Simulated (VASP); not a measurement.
These are PBE GGA, VASP's PBE PAW potentials (set 64) (plane waves; VASP) values and carry that method's errors.

VASP input:

INCAR:
```
# general
SYSTEM   =  Cd3SrO4
PREC     =  Accurate
ENCUT    =  500   # plane-wave cut-off (eV)
LREAL    =  .FALSE.
LASPH    =  .TRUE.
ICHARG   =  11   # fixed density

# electronic loop
EDIFF    =  1E-6   # SCF stop (eV)
NELM     =  100
ALGO     =  Normal   # blocked Davidson
LMAXMIX  =  4   # l cut-off of mixed one-centre charges

# smearing
ISMEAR   =  0   # Gaussian
SIGMA    =  0.05   # width (eV)

# functional
GGA      =  PE   # PBE

# output
LWAVE    =  .FALSE.
LCHARG   =  .FALSE.
```

File POSCAR:
```
Cd3SrO4
1
    4.8936984334     0.0000000000     0.0000000000
    0.0000000000     4.8936984334     0.0000000000
    0.0000000000     0.0000000000     4.8936984334
Sr O Cd
1 4 3
Direct
  0.0000000000   0.0000000000   0.0000000000
  0.5000000000   0.5000000000   0.5000000000
  0.0000000000   0.0000000000   0.5000000000
  0.0000000000   0.5000000000   0.0000000000
  0.5000000000   0.0000000000   0.0000000000
  0.5000000000   0.5000000000   0.0000000000
  0.5000000000   0.0000000000   0.5000000000
  0.0000000000   0.5000000000   0.5000000000
```

KPOINTS:
```
k-points along high-symmetry lines
15
Line-mode
Reciprocal
  0.000000   0.000000   0.000000 ! GAMMA
  0.000000   0.500000   0.000000 ! X

  0.000000   0.500000   0.000000 ! X
  0.500000   0.500000   0.000000 ! M

  0.500000   0.500000   0.000000 ! M
  0.000000   0.000000   0.000000 ! GAMMA

  0.000000   0.000000   0.000000 ! GAMMA
  0.500000   0.500000   0.500000 ! R

  0.500000   0.500000   0.500000 ! R
  0.000000   0.500000   0.000000 ! X

  0.500000   0.500000   0.500000 ! R
  0.500000   0.500000   0.000000 ! M
```

POTCAR, in this order: Sr_sv O Cd (PBE.64 set). Program: vasp_std. Read from the step before: CHGCAR.

What VASP printed:

OSZICAR:
```
       N       E                     dE             d eps       ncg     rms          rms(c)
DAV:   1     0.573580806388E+03    0.57358E+03   -0.37699E+04  7560   0.164E+03
DAV:   2     0.559354713844E+01   -0.56799E+03   -0.55227E+03  8344   0.423E+02
DAV:   3    -0.333167995592E+02   -0.38910E+02   -0.38454E+02  8872   0.111E+02
DAV:   4    -0.343681773049E+02   -0.10514E+01   -0.10487E+01 11464   0.137E+01
DAV:   5    -0.343792979738E+02   -0.11121E-01   -0.11117E-01  8908   0.120E+00
DAV:   6    -0.343797249217E+02   -0.42695E-03   -0.42692E-03 10744   0.162E-01
DAV:   7    -0.343797293521E+02   -0.44304E-05   -0.44304E-05  8856   0.182E-02
DAV:   8    -0.343797294027E+02   -0.50558E-07   -0.50443E-07  6280   0.195E-03
   1 F= -.34379729E+02 E0= -.34376428E+02  d E =-.660328E-02
```

File OUTCAR:
```
 val. band max:        1.4638247972   @ k =   0.5000   0.5000   0.5000

 cond. band min:       1.6259493689   @ k =   0.0714   0.0714   0.0000



 k-point     1 :       0.0000    0.0000    0.0000
  band No.  band energies     occupation
      1     -30.1156      2.00000
      2     -15.0401      2.00000
      3     -14.5531      2.00000
      4     -14.5273      2.00000
      5     -14.5273      2.00000
      6     -12.4675      2.00000
      7     -12.4675      2.00000
      8     -12.4675      2.00000
      9      -5.5257      2.00000
     10      -5.5257      2.00000
     11      -5.5257      2.00000
     12      -5.1374      2.00000
     13      -5.1374      2.00000
     14      -5.1374      2.00000
     15      -5.0076      2.00000
     16      -5.0076      2.00000
     17      -4.8792      2.00000
     18      -4.7969      2.00000
     19      -4.7969      2.00000
     20      -4.7969      2.00000
     21      -4.7181      2.00000
     22      -4.7181      2.00000
     23      -4.6056      2.00000
     24      -1.6952      2.00000
     25      -1.6952      2.00000
     26      -1.6952      2.00000
     27      -0.3479      2.00000
     28      -0.3479      2.00000
     29      -0.3479      2.00000
     30       0.2061      2.00000
     31       0.2061      2.00000
     32       0.2061      2.00000
     33       1.1123      2.00000
     34       1.1123      2.00000
     35       1.1123      2.00000
     36       1.1201      2.00000
     37       4.5223      0.00000
     38       4.5223      0.00000
     39       8.2508      0.00000
     40       8.2508      0.00000
     41       8.2508      0.00000
     42       9.7759      0.00000

 k-point     2 :       0.0000    0.0357    0.0000
  band No.  band energies     occupation
      1     -30.1156      2.00000
      2     -15.0395      2.00000
      3     -14.5561      2.00000
      4     -14.5338      2.00000
      5     -14.5264      2.00000
      6     -12.4675      2.00000
      7     -12.4675      2.00000
...
```

The lines "val. band max" and "cond. band min" don't give a band gap here: they are only the sampled levels next to the Fermi level. The 70 electrons would fill 35 bands, yet band 36 is occupied at Γ, so PBE makes this cell a metal.

The density is held fixed in this step, so its total energy and stress have no physical meaning.

The structure was generated: Cd3SrO4 was put into an ordered model structure (Pm-3m), which need not be its known phase. It was relaxed first.
